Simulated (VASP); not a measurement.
Crystal: NaSb.

```
CELL_PARAMETERS angstrom
3.71874 0.00000 0.00000
0.00000 6.28926 0.00000
0.00000 0.00000 4.67969
ATOMIC_POSITIONS crystal
Na 0.97280 0.90298 0.71113
Na 0.48734 0.10895 0.26174
Sb 0.99220 0.21613 0.54277
Sb 0.51764 0.78899 0.99037
```

The cell was built by a generator and needn't be a form met in nature.

The cell isn't the ideal one: atoms moved at random, drawn with an rms of 0.15 Å.

* Program: VASP 6.6.1
* Task: relaxation of cell and atoms
* Functional: PBE
* Dispersion: D2
* Potentials or basis: VASP PAW PBE potentials, release 64 (Na, Sb)
* Cutoff: 580 eV
* k mesh: 7 × 4 × 6
* Occupations: fermi-dirac, width 0.05 eV
* Spin: no spin polarisation

At the start: pressure 23.5 GPa; volume 27.36 Å³/atom.

Where does the relaxation end?

Over 52 steps the energy falls by 2602.7 meV/atom and the volume is 24.28 Å³/atom (-11.3 %); space group C2/m (No. 12, to 0.05 Å).

The path:
```tsv
step	energy change (eV)	largest force (eV/Å)	pressure (GPa)	volume (Å³)
1	0.0000	9.1547	23.50	109.45
3	-5.6097	1.4704	-0.64	168.44
5	-5.9166	1.3134	-1.55	167.88
7	-8.4590	0.7493	-3.76	121.67
9	-8.5898	0.7980	-2.61	115.45
11	-8.7427	0.6083	-0.86	108.08
13	-8.9605	0.7697	1.66	100.67
15	-9.0490	1.0079	3.86	97.03
17	-9.2738	1.1562	1.80	100.92
19	-9.4810	0.6182	-2.63	110.75
21	-9.8216	0.3998	-0.88	103.34
23	-9.8322	0.4551	-0.33	102.08
25	-9.9166	0.5300	0.86	98.74
27	-9.9863	0.3436	-1.61	102.69
29	-10.0822	0.3148	-0.75	99.66
31	-10.1002	0.3322	-0.09	98.24
33	-10.1628	0.2910	0.87	96.51
35	-10.2215	0.3318	-0.98	100.21
37	-10.3113	0.3758	0.96	96.57
39	-10.3583	0.2599	-0.38	98.61
41	-10.3883	0.2007	0.33	97.02
43	-10.4006	0.1291	-0.44	98.11
45	-10.4083	0.0612	0.26	96.75
47	-10.4101	0.0450	-0.06	97.31
49	-10.4107	0.0205	0.06	97.06
51	-10.4108	0.0105	-0.05	97.24
52	-10.4108	0.0094	0.01	97.13
```

Final structure:
```yaml
crystal:
  lattice:
    - [3.11773, 0.86074, 0.03330]
    - [1.69568, 6.22117, -0.87269]
    - [0.16822, -0.80724, 5.54949]
  atoms:
    - { symbol: Na, position: [0.98000, 0.76622, 0.61397] }
    - { symbol: Na, position: [0.50495, 0.24210, 0.13892] }
    - { symbol: Sb, position: [0.97261, 0.27507, 0.64780] }
    - { symbol: Sb, position: [0.51243, 0.73366, 0.10531] }
```

Caveat: atom-pairwise D2, TS and ULG terms overbind metals; pairwise dispersion overbinds metals, which lowers pressure and volume.

Time and hardware: the PBE+D2 cell relaxation behind this (4 atoms in its input) took 28 min of wall time on one MPI rank of Intel Xeon Platinum 8488C (Sapphire Rapids). Command: `mpirun -np 1 vasp_std > vasp.out`. The host was shared with other jobs.
